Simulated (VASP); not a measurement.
```yaml
crystal:
  lattice:
    - [2.51216, 0.00000, 0.00000]
    - [-1.25608, 2.17560, 0.00000]
    - [0.00000, 0.00000, 22.06665]
  atoms:
    - { symbol: B, position: [0.66667, 0.33333, 0.41386] }
    - { symbol: B, position: [0.33333, 0.66667, 0.58614] }
    - { symbol: N, position: [0.33333, 0.66667, 0.41386] }
    - { symbol: N, position: [0.66667, 0.33333, 0.58614] }
```

Calculation: PBE GGA, VASP's PBE PAW potentials (set 64) (plane waves; VASP). Numerical set-up: PREC = Normal, 500 eV cut-off, 12×12×1 Γ-centred mesh, Gaussian smearing of 0.050 eV, potentials B N.

Task: Estimate the energy per atom (σ→0), band gap (on the k-mesh) with the smallest direct gap where there is one.

Result: 
| Quantity | Result |
|---|---|
| band gap (on the k-mesh) | 4.61 eV |
| smallest direct gap (on the k-mesh) | 4.67 eV |
| energy per atom (σ→0) | -8800 meV/atom |

The absolute energy has meaning only against runs of the same code, potentials and settings.

The cell is a sheet with vacuum, built from BN (hex).
